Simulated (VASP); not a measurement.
**A VASP 6.6.1 single-point calculation on LaP**

INCAR

```
ENCUT = 520
IBRION = -1
LWAVE = .FALSE.
LCHARG = .FALSE.
NSW = 0
SIGMA = 0.02
ISIF = 2
PREC = Accurate
EDIFF = 1E-7
LREAL = .FALSE.
LASPH = .FALSE.
NBANDS = 15
GGA = PE
ISMEAR = -1
NELM = 58
```

KPOINTS

```
KPOINTS created by Atomic Simulation Environment
0
Gamma
6 6 6
0 0 0
```

POSCAR

```
La P
 1.0000000000000000
    -0.0663281797000000    3.3164089844000002    3.3164089844000002
     3.3164089844000002   -0.0663281797000000    3.3164089844000002
     3.2500808047000000    3.2500808047000000    0.0000000000000000
 La  P
   1   1
Cartesian
 -0.0000000000000000 -0.0000000000000000 -0.0265445434312248
  1.6250404023499998  1.6250404023499998  1.6847490356312247
```

The recommended PBE PAW datasets give the neutral cell 16 valence electrons.

Command

```
mpirun -np 1 vasp_std
```

OSZICAR

```
N       E                     dE             d eps       ncg     rms          rms(c)
DAV:   1     0.141727817276E+03    0.14173E+03   -0.55145E+03  1380   0.124E+03
DAV:   2     0.489763586785E+01   -0.13683E+03   -0.12473E+03  1730   0.188E+02
DAV:   3    -0.126355124914E+02   -0.17533E+02   -0.17216E+02  1956   0.110E+02
DAV:   4    -0.134086549828E+02   -0.77314E+00   -0.76993E+00  2614   0.185E+01
DAV:   5    -0.134375354666E+02   -0.28880E-01   -0.28868E-01  1877   0.335E+00    0.468E+00
DAV:   6    -0.125572922389E+02    0.88024E+00   -0.30996E+00  2370   0.722E+00    0.318E+00
DAV:   7    -0.125100009671E+02    0.47291E-01   -0.31292E-01  2473   0.298E+00    0.160E+00
DAV:   8    -0.125216429969E+02   -0.11642E-01   -0.83353E-02  2424   0.273E+00    0.384E-01
DAV:   9    -0.125227949533E+02   -0.11520E-02   -0.14637E-02  2674   0.105E+00    0.223E-01
DAV:  10    -0.125236022791E+02   -0.80733E-03   -0.17751E-03  2408   0.434E-01    0.951E-02
DAV:  11    -0.125237730988E+02   -0.17082E-03   -0.11050E-03  2571   0.288E-01    0.367E-02
DAV:  12    -0.125237910335E+02   -0.17935E-04   -0.23208E-04  2633   0.121E-01    0.946E-03
DAV:  13    -0.125237987590E+02   -0.77256E-05   -0.19494E-05  1849   0.315E-02    0.410E-03
DAV:  14    -0.125237990601E+02   -0.30111E-06   -0.20183E-06  2317   0.763E-03    0.950E-04
DAV:  15    -0.125237992209E+02   -0.16080E-06   -0.73633E-07  2260   0.505E-03    0.685E-04
DAV:  16    -0.125237991795E+02    0.41480E-07   -0.88232E-08  1474   0.236E-03
   1 F= -.12523799E+02 E0= -.12523799E+02  d E =-.532291E-12
```

From OUTCAR

```
k-points           NKPTS =     46   k-points in BZ     NKDIM =     46   number of bands    NBANDS=     15

   NELECT =      16.0000    total number of electrons

   dimension x,y,z NGX =    36 NGY =   36 NGZ =   36
   dimension x,y,z NGXF=    72 NGYF=   72 NGZF=   72

  energy-cutoff  :      520.00
  volume of cell :       72.92
      direct lattice vectors                 reciprocal lattice vectors
    -0.066328180  3.316408984  3.316408984    -0.147809296  0.147809296  0.150765482
     3.316408984 -0.066328180  3.316408984     0.147809296 -0.147809296  0.150765482
     3.250080805  3.250080805  0.000000000     0.153842329  0.153842329 -0.150765482

 k-points in reciprocal lattice and weights: KPOINTS created by Atomic Simulation Env
   0.00000000  0.00000000  0.00000000       0.005
   0.16666667  0.00000000  0.00000000       0.019
   0.33333333  0.00000000  0.00000000       0.019
   0.50000000  0.00000000  0.00000000       0.009
   0.16666667  0.16666667  0.00000000       0.009
   0.33333333  0.16666667  0.00000000       0.019
   0.50000000  0.16666667  0.00000000       0.019
  -0.33333333  0.16666667  0.00000000       0.019
   ...

 E-fermi :   4.2526

 k-point     1 :       0.0000    0.0000    0.0000
  band No.  band energies     occupation
      1     -28.1267      2.00000
      2     -11.7940      2.00000
      3     -11.7915      2.00000
      4     -11.7862      2.00000
      5      -4.6349      2.00000
      6       2.4508      2.00000
      7       2.5237      2.00000
      8       2.6071      2.00000
      9       5.5048      0.00000
     10       6.5728      0.00000
     11       6.5840      0.00000
     12       6.5989      0.00000
     13       6.7625      0.00000
     14       6.7674      0.00000
     15       6.7727      0.00000

 k-point     2 :       0.1667    0.0000    0.0000
  band No.  band energies     occupation
      1     -28.1233      2.00000
      2     -11.8707      2.00000
      3     -11.7998      2.00000
      4     -11.7951      2.00000
      5      -4.4823      2.00000
      6       2.3386      2.00000
      7       2.6194      2.00000
      8       2.7093      2.00000
      9       5.8922      0.00000
     10       6.4180      0.00000
     11       6.4713      0.00000
     12       6.5566      0.00000
     13       6.6986      0.00000
     14       6.6994      0.00000
     15       6.7725      0.00000

 k-point     3 :       0.3333    0.0000    0.0000
  band No.  band energies     occupation
      1     -28.1166      2.00000
      2     -12.0177      2.00000
      3     -11.8148      2.00000
      4     -11.8128      2.00000
      5      -4.2004      2.00000
      6       2.3878      2.00000
      7       2.8341      2.00000
      8       2.8892      2.00000
      9       6.1889      0.00000
     10       6.3382      0.00000
     11       6.4165      0.00000
     12       6.5102      0.00000
     13       6.7002      0.00000
     14       6.7044      0.00000
     15       6.7753      0.00000

 ...

  Total       -0.1113467     -0.1113467     -0.1444971      0.1834928      0.0000000      0.0000000
  in kB       -2.4463996     -2.4463996     -3.1747478      4.0315229      0.0000000      0.0000000
  external PRESSURE =      -2.6891823 kB  Pullay stress =       0.0000000 kB

 POSITION                                       TOTAL-FORCE (eV/Angst)
 -----------------------------------------------------------------------------------
      3.25008      3.25008      6.60627         0.000000      0.000000      0.000877
      1.62504      1.62504      1.68475        -0.000000     -0.000000     -0.000877
 -----------------------------------------------------------------------------------
    total drift:                                0.000000      0.000000     -0.000165

  FREE ENERGIE OF THE ION-ELECTRON SYSTEM (eV)
  ---------------------------------------------------
  free  energy   TOTEN  =       -12.5237991795 eV

  energy  without entropy=      -12.5237991795  energy(sigma->0) =      -12.52379918
```

It converged. Results: gap between bands v and c on the k mesh 1.52 eV; least direct gap on the k mesh 1.54 eV; pressure -0.3 GPa. Band v is the last that the valence electrons fill when counted band by band, and c is the next.

On sound settings PBE gives a gap of 1.52 eV on its mesh and a pressure of -0.3 GPa for the intended cell.

The run took about 48 s on one core of a shared host (Intel Xeon Platinum 8488C) and held 0.23 GiB at most.
